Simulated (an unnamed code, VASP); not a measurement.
# BaPbO3: VASP beside the unnamed code, part 2 of 3

One calculation is typed for both programs; each brings its own data sets. How far apart do they land? The cell is taken from a series of runs on this material, whose earlier steps may have relaxed, scaled, displaced or heated it; both programs get it as it stands.

VASP 6.6.1 and the unnamed code.

So far: The structure; VASP: relaxation of cell and atoms, PBEsol, pair 1.

### Step 3. The unnamed code: relaxation of cell and atoms, PBEsol, pair 1

Level of this step: the unnamed code beside VASP: Kohn-Sham DFT, plane waves, PBEsol (unnamed code).

The unnamed code runs on its PAW soft_1 files.

The same cell, functional, mesh and smearing now go to the unnamed code, which takes its cutoff from its data sets.

File input.yaml:

```yaml
crystal:
  lattice:
    - [4.2810551391, 4.2810551391, 0.0]
    - [4.2810551391, 0.0, 4.2810551391]
    - [4.2810551391, 0.0, -4.2810551391]
  atoms:
    - { symbol: Ba, position: [0.0, 0.0, 1.0] }
    - { symbol: Ba, position: [0.0, 0.5, 0.5] }
    - { symbol: Pb, position: [0.5, 0.25, 0.75] }
    - { symbol: Pb, position: [0.5, 0.75, 0.25] }
    - { symbol: O, position: [0.5743270155, 0.4256729845, 0.4256729845] }
    - { symbol: O, position: [0.4256729845, 0.0743270155, 0.0743270155] }
    - { symbol: O, position: [0.0, -0.0371635077, 0.5371635077] }
    - { symbol: O, position: [0.0, 0.5371635077, -0.0371635077] }
    - { symbol: O, position: [0.5, -0.0371635077, 0.5371635077] }
    - { symbol: O, position: [0.5, 0.5371635077, -0.0371635077] }
kpoints:
  mp_grid: { grid: [8, 8, 8] }
hamiltonian:
  xc: pbesol
  pseudopotentials: { kind: paw, paw: { folder: soft_1 }, xc_functional: pbe }
scf:
  occupations: { method: methfessel_paxton, width: 0.2 }
output:
  forces: true
  stress: true
  eigenvalues: true
relax:
  adjacent_minimum: "off"
  f_tol: 0.002
  max_steps: 120
  cell: { stress_tol: 0.03 }
```

Command:

```console
dft run input.yaml --threads 4 --pin off --max-ram 16384MiB --backend cpu --events-out ev --progress --plain --runs-dir out
```

Numbers of over 12 decimals in the logs are rounded to 6 here.

What it wrote:

```text
Engine: dft, aarch64-unknown-linux-gnu
Pseudopotentials: kind: paw
Pseudopotential: Ba, paw, valence charge 10, recommended cutoff 420 eV (normal), soft_1/Ba.paw
Pseudopotential: Pb, paw, valence charge 14, recommended cutoff 420 eV (normal), soft_1/Pb.paw
Pseudopotential: O, paw, valence charge 6, recommended cutoff 420 eV (normal), soft_1/O.paw
Functional definition: PBEsol
  exchange = pbesol_x
  correlation = pbesol_c
Crystal: 10 atoms, lattice volume = 156.922 Å³
Basis set: ecut = 420 eV, 3119 PW (Γ), exchange–correlation on 90×90×90 points (8 copies of the dense FFT grid, shifted against one another)
Bands: 52, of which v1, the nominal top of the filled ones, is band 42 counted from 1 (41 counted from 0)
Symmetry: 8 space group operations
Space group: Imma (ITA 74), of the structure as read, at distance tolerance 5.4e-5 Å
k-points: 95 of 512
Non-local potential: Ba, projectors of the file, l = 0: 3, l = 1: 2, l = 2: 2, l = 3: 2
Non-local potential: Pb, projectors of the file, l = 0: 2, l = 1: 2, l = 2: 2, l = 3: 1
Non-local potential: O, projectors of the file, l = 0: 2, l = 1: 2, l = 2: 1
PAW form: soft (Blöchl's): semilocal exchange-correlation on the pseudo side does not see the compensation charge
PAW frozen core: Ba, regenerated for the run's functional, and the local potential with it (the file was generated under x = pbe(κ = 0.804, μ = 0.219515), c = pbe(β = 0.066725))
PAW frozen core: Pb, regenerated for the run's functional, and the local potential with it (the file was generated under x = pbe(κ = 0.804, μ = 0.219515), c = pbe(β = 0.066725))
PAW frozen core: O, regenerated for the run's functional, and the local potential with it (the file was generated under x = pbe(κ = 0.804, μ = 0.219515), c = pbe(β = 0.066725))
PAW one-centre angular grid: Ba, 194 points (default); XC on 64 Gauss nodes
PAW one-centre angular grid: Pb, 590 points (default); XC on 64 Gauss nodes
PAW one-centre angular grid: O, 110 points (default); XC on 64 Gauss nodes
Initial density: superposition of atomic densities (chi_scale 0.1, normalization cell, long waves kept (reshape's long-wave potential 0.00 eV rms))
Initial wavefunctions: pseudopotential atomic-orbital guess
Functional: x = pbesol(κ = 0.804, μ = 0.123457), c = pbesol(β = 0.046)
SCF iter   1: F=—  HF=-38610.766992 eV  |F-HF|=—  |Δ(HF+E_count)|=         —  Δρ=5.95e-2  dr2=8.78e0  ethr=3.10e-3  ⟨swp⟩=14.5  Hψ=30374  notcnv=0
preconditioner: auto → Kerker (q_TF=auto, 2.458 Å⁻¹)  [metal: Δε(μ)=0.137 eV  Ē_g=13.698 eV  σ=0.200 eV  W_gap=0.47  n_scr=50 (ndim 8)  ℏωp=26.5 eV  f_vac=0.000  D(μ)=0.29/eV (n_scr^D=0)]
SCF iter   2: F=—  HF=-38609.107348 eV  |F-HF|=—  |Δ(HF+E_count)|=    1.66e0  S|Δr|=    0.00e0  Δρ=3.60e-2  dr2=4.23e0  ethr=3.10e-3  ⟨swp⟩=4.1  Hψ=8419  notcnv=0  defer=400
SCF iter   3: F=—  HF=-38607.526992 eV  |F-HF|=—  |Δ(HF+E_count)|=    1.58e0  S|Δr|=    0.00e0  Δρ=1.12e-2  dr2=5.96e-1  ethr=3.10e-3  ⟨swp⟩=5.1  Hψ=9792  notcnv=0  defer=397
SCF iter   4: F=—  HF=-38607.288529 eV  |F-HF|=—  |Δ(HF+E_count)|=   2.38e-1  S|Δr|=    0.00e0  Δρ=4.64e-3  dr2=5.41e-2  ethr=7.09e-4  ⟨swp⟩=4.9  Hψ=9520  notcnv=0  defer=368
SCF iter   5: F=—  HF=-38607.273167 eV  |F-HF|=—  |Δ(HF+E_count)|=   1.54e-2  S|Δr|=    0.00e0  Δρ=1.11e-3  dr2=2.32e-3  ethr=6.44e-5  ⟨swp⟩=3.0  Hψ=9832  notcnv=0  defer=367
SCF iter   6: F=—  HF=-38607.273369 eV  |F-HF|=—  |Δ(HF+E_count)|=   2.02e-4  S|Δr|=    0.00e0  Δρ=3.90e-4  dr2=3.20e-4  ethr=2.77e-6  ⟨swp⟩=2.1  Hψ=7124  notcnv=0  defer=367
SCF iter   7: F=—  HF=-38607.273452 eV  |F-HF|=—  |Δ(HF+E_count)|=   8.31e-5  S|Δr|=    0.00e0  Δρ=9.87e-5  dr2=2.38e-5  ethr=3.80e-7  ⟨swp⟩=2.1  Hψ=6930  notcnv=0  defer=367
SCF iter   8: F=—  HF=-38607.273589 eV  |F-HF|=—  |Δ(HF+E_count)|=   1.37e-4  S|Δr|=    0.00e0  Δρ=3.22e-5  dr2=3.25e-6  ethr=2.83e-8  ⟨swp⟩=2.0  Hψ=7275  notcnv=0  defer=367
SCF iter   9: F=—  HF=-38607.273590 eV  |F-HF|=—  |Δ(HF+E_count)|=   8.57e-7  S|Δr|=    0.00e0  Δρ=1.10e-5  dr2=4.10e-7  ethr=3.86e-9  ⟨swp⟩=2.3  Hψ=7736  notcnv=0  defer=367
SCF iter  10: F=-38607.273590 eV  HF=-38607.273590 eV  |F-HF|=5.54e-9  |Δ(HF+E_count)|=   9.09e-9  S|Δr|=    0.00e0  Δρ=3.59e-6  dr2=4.47e-8  ethr=1.19e-10  ⟨swp⟩=19.8  Hψ=35370  notcnv=0
SCF 1 converged in 10 iterations: F = -38607.273590 eV  dr2 = 4.47e-8
  greatest PAW one-centre occupation: 0.987 electrons in one spin orbital (limit 2), on the Pb atom at site 2 (counted from 0), in its partial waves of l = 2
relax step   1: F+E_penalty+E_count = -38607.27358980 eV  Δ(F+E_penalty+E_count) = +0.000e0 eV  max|allowed force component| = 2.176e-1 eV/Å  Δτ_max = 0.0000 Å  P = -0.115 GPa  Ω = 156.922 Å³  (10 SCF iters, dr2 threshold 1.00e-7 eV, accepted)
[...]
relax step   9: F+E_penalty+E_count = -38607.31449547 eV  Δ(F+E_penalty+E_count) = -3.046e-5 eV  max|allowed force component| = 6.208e-5 eV/Å  Δτ_max = 0.0002 Å  P = +0.001 GPa  Ω = 156.659 Å³  energy of the carried Pulay correction = +1.901e-5 eV  (4 SCF iters, dr2 threshold 4.06e-9 eV, accepted)
[...]
relax step  10: F+E_penalty+E_count = -38607.31448110 eV  Δ(F+E_penalty+E_count) = +1.437e-5 eV  max|allowed force component| = 4.604e-5 eV/Å  Δτ_max = 0.0000 Å  P = +0.000 GPa  Ω = 156.659 Å³  stress off target by 2.92e-3 GPa  SCF on the basis re-selected at this cell (its energy is not comparable with the rows above)  (4 SCF iters)
basis re-selected at this cell: Δ(F+E_penalty+E_count) = +1.437e-5 eV, ΔP = -0.000 GPa vs the last step (what re-selecting the basis moved, of the pressure what is left beyond the Pulay correction that the steps carried, after the strain that the cell walked since its last selection, with what the two solves' SCF thresholds leave and, on support functions, any second-order correction that the steps lacked; it is no m [...]
SCF converged after 4 iterations
Stability not checked: this state was not tested for a lower state beside it, because cold or Methfessel-Paxton smearing, or corrected tetrahedra, fill the levels in a way that the test cannot read (fill_not_monotonic; see scf.lower_state_search)
Free energy (F): -38607.314481 eV
Harris-Foulkes:  -38607.314481 eV  (|F-HF|=1.78e-9)
Internal energy: -38607.339272 eV  (E = F + TS)
E sigma→0 (E₀):  -38607.320679 eV
Entropy (-TS):   0.024791 eV (2.479 meV/atom)
Fermi energy:    8.966595 eV
Step filling:    the computed levels leave a gap of 0.2693 eV = 1.3 smearing widths at the electron count; against every level under it full and every level over it empty, smearing changes F+E_penalty+E_count by +8.336 meV and its σ→0 estimate by +2.139 meV
--- Per-component energies (eV) ---
  E_band       = -30.606599
  E_kinetic    = 1917.816470
  E_local      = -4546.080797  (includes V_loc(G=0)·N_el)
  E_nonlocal   = 1134.630344
  E_hartree    = 1727.134309
  E_xc         = -1217.684602
  E_vxc        = -1068.518043  (∫ρ·V_xc dr)
  E_paw        = -31671.669104  (= ΣΔE_a)
  E_vpaw       = -922.727749  (= ΣTr[D̂ρ^β])
  E_aug_tail   = 0.004448  (compensation charges beyond the density's cutoff)
  E_ewald      = -5952.129283
  E_core_change = 0.638943  (= ΣΔE_core)
  E_smearing   = 0.024791  (= −TS)
  E_closure    = -0.000000  (closes the sum)
  Σ components = -38607.314481   (vs F -38607.314481, Δ=0.00e0)
--- Forces (eV/Å), atoms counted from 1 ---
  atom   1  Ba     0.00004604    -0.00004604    -0.00000000
  atom   2  Ba    -0.00004604     0.00004604     0.00000000
  atom   3  Pb     0.00000000     0.00000000     0.00000000
  atom   4  Pb     0.00000000    -0.00000000     0.00000000
  atom   5  O     -0.00003274     0.00003274    -0.00000000
  atom   6  O      0.00003274    -0.00003274     0.00000000
  atom   7  O      0.00000000     0.00000000     0.00000855
  atom   8  O      0.00000000    -0.00000000    -0.00000855
  atom   9  O      0.00000000     0.00000000     0.00000855
  atom  10  O      0.00000000    -0.00000000    -0.00000855
  max |Σ_I F_I| component: 0.00e0 eV/Å
--- Stress (GPa, compression-positive) ---
        0.000857      -0.002064      -0.000000
       -0.002064       0.000857       0.000000
       -0.000000       0.000000      -0.000583
  P = ⅓ Tr σ = 0.0004 GPa (0.004 kbar)
--- Band table (eV; the first three rows and the last of 95) ---
  k-point 0: bands = [... 38 lower, 8.5505, 8.6264, 8.7762, 8.9388, 9.2262, 13.6848, 14.0793, 14.1381, ... 6 higher]
  k-point 1: bands = [... 38 lower, 8.5647, 8.5926, 8.6530, 8.8795, 9.3766, 13.8994, 13.9870, 14.2226, ... 6 higher]
  k-point 2: bands = [... 38 lower, 8.5069, 8.5495, 8.5812, 8.7875, 9.7740, 13.3595, 14.4668, 14.5984, ... 6 higher]
  k-point 94: bands = [... 38 lower, 8.3349, 8.3349, 8.6747, 8.6747, 12.4258, 12.4258, 15.8091, 15.8091, ... 6 higher]
--- Relaxed structure (8 steps of the walk, 7 accepted, 2 SCFs on fresh bases) ---
  F+E_penalty+E_count = -38607.31448110 eV   max|allowed force component| = 4.604e-5 eV/Å   (the final SCF, on the basis selected at the relaxed cell)
  cell:  # Å, volume = 156.6591 Å³
    - [4.255170, 4.255170, 0.0]
    - [4.289311, -0.034142, 4.257730]
    - [4.289311, -0.034142, -4.257730]
  atoms:
    - { symbol: Ba, position: [0.00683775, -0.00683775, 0.993162] }
    - { symbol: Ba, position: [-0.00683775, 0.506838, 0.506838] }
    - { symbol: Pb, position: [0.5, 0.250000, 0.75] }
    - { symbol: Pb, position: [0.5, 0.75, 0.250000] }
    - { symbol: O, position: [0.574099, 0.425901, 0.425901] }
    - { symbol: O, position: [0.425901, 0.074099, 0.074099] }
    - { symbol: O, position: [8.673617379884035e-19, -0.042783, 0.542783] }
    - { symbol: O, position: [8.673617379884035e-19, 0.542783, -0.042783] }
    - { symbol: O, position: [0.5, -0.042783, 0.542783] }
    - { symbol: O, position: [0.5, 0.542783, -0.042783] }
```

Wall time 2.3 min (4 threads of Arm Neoverse V1, shared host); peak memory 0.95 GiB.

### Step 4. Comparison

Known differences besides the potentials themselves: the cutoff is 420 eV in the unnamed code and 600 eV in VASP; the unnamed code makes its cores anew for this functional, VASP keeps those of its PBE data sets; the unnamed code adds a Pulay correction to the stress that steers its cell, VASP none. Total energies have different zeros and are not compared.

Both answers:

```tsv
quantity	unnamed code	VASP	difference
volume (Å³)	156.66	157.85	-0.75 %
edge a after relaxation, in the typed setting (Å)	6.018	6.029	-0.19 %
edge b after relaxation, in the typed setting (Å)	6.044	6.059	-0.26 %
```

(Part 2 of 3 ends here.)

[Lines on the potential files, build, host, timing and source positions are cut from VASP's logs without a mark.]

[Logs are printed without paths, hosts, clocks, repeated set-up lines and the standing remarks that a program may print on its own settings, such as how far it seeks lower states.]

[Hosts, paths, dates, database ids (printed as entryN), source tags and the programs' standing remarks are cut or masked in the printed files.]

[VASP runs that did not converge can be left out without a line of their own.]
